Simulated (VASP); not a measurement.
# ZnBr2 (P1) in VASP: single point with r2SCAN

Aim: the single point of ZnBr2 with r2SCAN.

Everything below comes from runs of VASP 6.6.1. Logs are shortened: lines on timing, memory, paths and dates and some standing lists are left out, and cuts for length are marked.

## (1) The cell of the first run

The typed cell holds 6 atoms: a = 5.880 Å, b = 6.004 Å, c = 4.088 Å, α = 89.47°, β = 91.32°, γ = 91.94°.

## (2) Single point, r2SCAN

Input file POSCAR:

```
ZnBr2
1.0
    5.8790660000     -0.1004490000     -0.0687270000
   -0.1004490000      6.0035030000      0.0273750000
   -0.0457850000      0.0182370000      4.0881730000
Zn Br
2 4
Direct
    0.0235010000      0.9714970000      0.0386930000
    0.5476730000      0.5151010000      0.4608020000
    0.2952530000      0.3231910000      0.9650770000
    0.2519680000      0.8060910000      0.5062420000
    0.6897600000      0.7312420000      0.9833070000
    0.8087760000      0.2036430000      0.4756740000
```

Input file INCAR.step1:

```
SYSTEM = ZnBr2
PREC = Accurate ; ENCUT = 550
ISMEAR = 1 ; SIGMA = 0.027
LREAL = .False. ; LASPH = .True.
NELM = 120 ; NBANDS = 35
GGA = PE ; ALGO = Normal
EDIFF = 1E-5 ; LWAVE = .True.
LCHARG = .False. ; GGA_COMPAT = .False.
```

Input file INCAR.step2:

```
SYSTEM = ZnBr2
PREC = Accurate ; ENCUT = 550
EDIFF = 1E-6 ; ISMEAR = 1
SIGMA = 0.027 ; LREAL = .False.
LASPH = .True. ; NELM = 120
ALGO = Normal ; ISIF = 2
LWAVE = .False. ; LCHARG = .True.
METAGGA = R2SCAN ; LMIXTAU = .True.
LELF = .True. ; LVHAR = .True.
NBANDS = 35 ; ISTART = 1
GGA_COMPAT = .False.
```

Input file KPOINTS:

```
regular mesh
0
Gamma
  3 3 5
  0 0 0
```

Potentials or basis: VASP PAW PBE potentials, release 64 (Zn, Br).

The run is started by

```sh
> cat potpaw_PBE.64/Zn/POTCAR potpaw_PBE.64/Br/POTCAR > POTCAR
> cp INCAR.step1 INCAR
> mpirun -np 1 vasp_std > vasp.out
> cp INCAR.step2 INCAR
> mpirun -np 1 vasp_std > vasp.out
```

OUTCAR:

```text
SYSTEM = ZnBr2
   PREC = Accurate
   ENCUT = 550
   EDIFF = 1E-6
   ISMEAR = 1
   LREAL = .False.
   LASPH = .True.
   NELM = 120
   ISIF = 2
   METAGGA = R2SCAN
   ISTART = 1

 ion  position               nearest neighbor table
   1  0.024  0.971  0.039-   5 2.40   4 2.53   3 2.62   6 2.65   4 2.79
   2  0.548  0.515  0.461-   6 2.46   5 2.48   4 2.52   5 2.62   3 2.73   3 2.79
   3  0.295  0.323  0.965-   1 2.62   2 2.73   2 2.79
   4  0.252  0.806  0.506-   2 2.52   1 2.53   1 2.79
   5  0.690  0.731  0.983-   1 2.40   2 2.48   2 2.62
   6  0.809  0.204  0.476-   2 2.46   1 2.65

  LATTYP: Found a triclinic cell.
 ALAT       =     7.0844810808
 B/A-ratio  =     0.8300291357
 C/A-ratio  =     1.4256600284
 COS(alpha) =     0.0015410919
 COS(beta)  =     0.4653387105
 COS(gamma) =     0.8167793686

  Lattice vectors:

 A1 = (  -5.8332810000,   0.0822120000,  -4.0194460000)
 A2 = (  -5.8790660000,   0.1004490000,   0.0687270000)
 A3 = (  -0.0088790000,   5.9670290000,  -8.1489710000)

Analysis of symmetry for initial positions (statically):
=====================================================================
 Subroutine PRICEL returns:
 Original cell was already a primitive cell.

 Routine SETGRP: Setting up the symmetry group for a
 triclinic supercell.

 Subroutine GETGRP returns: Found  1 space group operations
 (whereof  1 operations were pure point group operations)
 out of a pool of  2 trial point group operations.

The static configuration has the point symmetry C_1 .

Analysis of symmetry for dynamics (positions and initial velocities):
=====================================================================
 Subroutine PRICEL returns:
 Original cell was already a primitive cell.

 Routine SETGRP: Setting up the symmetry group for a
 triclinic supercell.

 Subroutine GETGRP returns: Found  1 space group operations
 (whereof  1 operations were pure point group operations)
 out of a pool of  2 trial point group operations.

The dynamic configuration has the point symmetry C_1 .

 Subroutine INISYM returns: Found  1 space group operations
 (whereof  1 operations are pure point group operations),
 and found     1 'primitive' translations

----------------------------------------------------------------------------------------

                                     Primitive cell

  volume of cell :     144.2292

  direct lattice vectors                    reciprocal lattice vectors
     5.879066000 -0.100449000 -0.068727000     0.170165675  0.002838534  0.001893087
    -0.100449000  6.003503000  0.027375000     0.002838534  0.166620156 -0.000711489
    -0.045785000  0.018237000  4.088173000     0.002841678 -0.001067994  0.244644633

  length of vectors
     5.880325708  6.004405688  4.088470048     0.170199877  0.166645851  0.244663467

  position of ions in fractional coordinates (direct lattice)
     0.023501000  0.971497000  0.038693000
     0.547673000  0.515101000  0.460802000
     0.295253000  0.323191000  0.965077000
     0.251968000  0.806091000  0.506242000
     0.689760000  0.731242000  0.983307000
     0.808776000  0.203643000  0.475674000

  ion indices of the primitive-cell ions
   primitive index   ion index
                 1           1
                 2           2
                 3           3
                 4           4
                 5           5
                 6           6

----------------------------------------------------------------------------------------

 KPOINTS: regular mesh

Automatic generation of k-mesh.
 Grid dimensions read from file:
 generate k-points for:    3    3    5

 Generating k-lattice:

  Cartesian coordinates                     Fractional coordinates (reciprocal lattice)
     0.056721892  0.000946178  0.000631029     0.333333333  0.000000000 -0.000000000
     0.000946178  0.055540052 -0.000237163    -0.000000000  0.333333333  0.000000000
     0.000568336 -0.000213599  0.048928927     0.000000000  0.000000000  0.200000000

  Length of vectors
     0.056733292  0.055548617  0.048932693

  Shift w.r.t. Gamma in fractional coordinates (k-lattice)
     0.000000000  0.000000000  0.000000000

 Subroutine IBZKPT returns following result:
 ===========================================

 Found     23 irreducible k-points:

 Following reciprocal coordinates:
            Coordinates               Weight
  0.000000  0.000000  0.000000      1.000000
  0.333333  0.000000 -0.000000      2.000000
 -0.000000  0.333333  0.000000      2.000000
  0.333333  0.333333 -0.000000      2.000000
 -0.333333  0.333333  0.000000      2.000000
 -0.000000  0.000000  0.200000      2.000000
[... 15 lines left out ...]
  0.333333 -0.333333  0.400000      2.000000
 -0.333333 -0.333333  0.400000      2.000000
   k-points           NKPTS =     23   k-points in BZ     NKDIM =     23   number of bands    NBANDS=     35
   number of dos      NEDOS =    301   number of ions     NIONS =      6
   total plane-waves  NPLWV =  73728
   dimension x,y,z NGX =    48 NGY =   48 NGZ =   32
   dimension x,y,z NGXF=    96 NGYF=   96 NGZF=   64
   ions per type =               2   4
   NGX,Y,Z   is equivalent  to a cutoff of  13.57, 13.29, 13.01 a.u.
   NGXF,Y,Z  is equivalent  to a cutoff of  27.14, 26.58, 26.02 a.u.
 SYSTEM =  ZnBr2
   PREC   = accura    normal or accurate (medium, high low for compatibility)
   ISTART =      1    job   : 0-new  1-cont  2-samecut
   ICHARG =      0    charge: 1-file 2-atom 10-const
   ISPIN  =      1    spin polarized calculation?
   LNONCOLLINEAR =      F non collinear calculations
   LSORBIT =      F    spin-orbit coupling
   LASPH  =      T    aspherical Exc in radial PAW
   ENCUT  =  550.0 eV  40.42 Ry    6.36 a.u.  11.24 11.48  7.82*2*pi/ulx,y,z
   NELM   =    120;   NELMIN=  2; NELMDL=  0     # of ELM steps
   EDIFF  = 0.1E-05   stopping-criterion for ELM
   LREAL  =      F    real-space projection
   EDIFFG = 0.1E-04   stopping-criterion for IOM
   NSW    =      0    number of steps for IOM
   IBRION =     -1    ionic relax: 0-MD 1-quasi-New 2-CG
   NFREE  =      0    steps in history (QN), initial steepest desc. (CG)
   ISIF   =      2    stress and relaxation
   ISYM   =      2    0-nonsym 1-usesym 2-fastsym
   POTIM  = 0.5000    time-step for ionic-motion
   TEBEG  =    0.0;   TEEND  =   0.0 temperature during run
   PSTRESS=    0.0 pullay stress
   NELECT =      52.0000    total number of electrons
   NUPDOWN=      -1.0000    fix difference up-down
   EMIN   =  10.00;   EMAX   =-10.00  energy-range for DOS
   EFERMI =   0.00;   METHOD = LEGACY
   ISMEAR =     1;   SIGMA  =   0.03  broadening in eV -4-tet -1-fermi 0-gaus
   EFERMI_NEDOS =   21; number of points for ismear=-14 and -15
   IALGO  =     38    algorithm
   IMIX   =      4    mixing-type and parameters
     AMIX     =   0.40;   BMIX     =  1.00
     AMIX_MAG =   1.60;   BMIX_MAG =  1.00
  volume/ion in A,a.u.               =      24.04       162.22
  Fermi-wavevector in a.u.,A,eV,Ry     =   1.165176  2.201863 18.471748  1.357635
  Thomas-Fermi vector in A             =   2.301705
   LORBIT       =      0    0 simple, 1 ext, 2 COOP (PROOUT), +10 PAW based schemes
   METAGGA = R2SCAN    functional components
   LHFCALC =     F    Hartree Fock is set to
   AEXX    =    0.0000 exact exchange contribution
   IVDW    =     0    specifies the selected vdW correction
   LEPSILON=     F    determine dielectric tensor
   LRPA    =     F    only Hartree local field effects (RPA)
 non-spin polarized calculation
 Methfessel and Paxton  Order N= 1 SIGMA  =   0.03
  energy-cutoff  :      550.00
  volume of cell :      144.23
 maximum number of plane-waves:      4236
 NGX is ok and might be reduce to    48
   NGX = 23   NGY = 23   NGZ = 15

 number of electron      52.0000009 magnetization

 Free energy of the ion-electron system (eV)
  ---------------------------------------------------
  ext. energy  EPLUGINS =         0.00000000
  ---------------------------------------------------
  free energy    TOTEN  =       -75.71592855 eV

  energy without entropy =      -75.71596333  energy(sigma->0) =      -75.71594014

 E-fermi :   0.8836     XC(G=0):  -9.7737

 val. band max:        0.8608314290   @ k =   0.0000   0.0000   0.0000
 cond. band min:       2.4149448327   @ k =   0.0000   0.0000   0.0000
 fundamental gap:      1.5541134037
 Fermi energy:         0.8835622487

 k-point     1 :       0.0000    0.0000    0.0000
  band No.  band energies     occupation
      1     -14.8752      2.00000
      2     -13.7597      2.00000
      3     -13.4732      2.00000
      4     -13.0106      2.00000
      5      -6.0209      2.00000
      6      -5.8495      2.00000
[... 27 lines left out ...]
     34      10.6984      0.00000
     35      10.8993      0.00000

 k-point     2 :       0.3333    0.0000   -0.0000
  band No.  band energies     occupation
      1     -14.7430      2.00000
      2     -13.9419      2.00000
      3     -13.4135      2.00000
      4     -13.0864      2.00000
      5      -5.8377      2.00000
      6      -5.7155      2.00000
[... 27 lines left out ...]
     34       9.4771      0.00000
     35       9.8212      0.00000

 k-point     3 :      -0.0000    0.3333    0.0000
  band No.  band energies     occupation
      1     -14.7805      2.00000
      2     -13.7712      2.00000
      3     -13.6133      2.00000
      4     -13.0121      2.00000
      5      -5.8326      2.00000
      6      -5.6982      2.00000
[... 27 lines left out ...]
     34       9.5147      0.00000
     35       9.7580      0.00000
[... 685 lines left out ...]
 k-point    22 :       0.3333   -0.3333    0.4000
  band No.  band energies     occupation
      1     -14.4288      2.00000
      2     -13.7966      2.00000
      3     -13.3991      2.00000
      4     -13.1265      2.00000
      5      -5.8142      2.00000
      6      -5.7355      2.00000
[... 27 lines left out ...]
     34      10.0152      0.00000
     35      10.6648      0.00000

 k-point    23 :      -0.3333   -0.3333    0.4000
  band No.  band energies     occupation
      1     -14.4327      2.00000
      2     -13.7969      2.00000
      3     -13.3957      2.00000
      4     -13.1236      2.00000
      5      -5.7826      2.00000
      6      -5.6882      2.00000
[... 27 lines left out ...]
     34      10.0492      0.00000
     35      10.4742      0.00000

------------------------ aborting loop because EDIFF is reached ----------------------------------------

  FORCE on cell =-STRESS in cart. coord.  units (eV):
  Direction    XX          YY          ZZ          XY          YZ          ZX
  --------------------------------------------------------------------------------------
  -------------------------------------------------------------------------------------
  Total        3.0476801      2.0067187      1.2222783      0.4710644     -0.4203293      0.7602395
  in kB       33.8553069     22.2917354     13.5777400      5.2328422     -4.6692496      8.4451583
  external PRESSURE =      23.2415941 kB  Pullay stress =       0.0000000 kB

 VOLUME and BASIS-vectors are now :
 -----------------------------------------------------------------------------
  energy-cutoff  :      550.00
  volume of cell :      144.23
      direct lattice vectors                 reciprocal lattice vectors
     5.879066000 -0.100449000 -0.068727000     0.170165675  0.002838534  0.001893087
    -0.100449000  6.003503000  0.027375000     0.002838534  0.166620156 -0.000711489
    -0.045785000  0.018237000  4.088173000     0.002841678 -0.001067994  0.244644633

 POSITION                                       TOTAL-FORCE (eV/Angst)
 -----------------------------------------------------------------------------------
      0.03881      5.83073      0.18316         0.676332      0.690324     -0.062432
      3.14697      3.04580      1.86030        -0.394000     -0.783185      0.038163
      1.65916      1.92822      3.93396        -0.005721     -0.334354      0.230668
      1.37719      4.82329      2.07435        -1.008928      0.506351     -0.178427
      3.93667      4.33866      3.99254         0.659826     -0.054385     -0.156408
      4.71261      1.15001      1.89463         0.072491     -0.024751      0.128436
 -----------------------------------------------------------------------------------
    total drift:                                0.021101      0.035698     -0.020165

  FREE ENERGIE OF THE ION-ELECTRON SYSTEM (eV)
  ---------------------------------------------------
  free  energy   TOTEN  =       -75.7159285465 eV

  energy  without entropy=      -75.7159633339  energy(sigma->0) =      -75.71594014
```

It took 7.1 min on 1 thread of Intel Xeon 8481C, shared host; peak memory 0.33 GiB.

Results:

- Free energy: -75.7159 eV
- Pressure: 2.3 GPa
- Largest force: 1.143 eV/Å
- Band gap on the k mesh: 1.55 eV

Forces in eV/Å, atoms in the order of the input:
```
Zn   0.676  0.690 -0.062
Zn  -0.394 -0.783  0.038
Br  -0.006 -0.334  0.231
Br  -1.009  0.506 -0.178
Br   0.660 -0.054 -0.156
Br   0.072 -0.025  0.128
```

Levels at points of the mesh, in eV from the valence-band top:
```
           k point  band 23  band 24  band 25  band 26  band 27  band 28  band 29  band 30
(0.00, 0.00, 0.00)    -0.79    -0.64    -0.30     0.00     1.55     3.99     5.28     5.76
```

Caveat: the PAW data sets were made with another functional, which shifts forces and pressure a little.
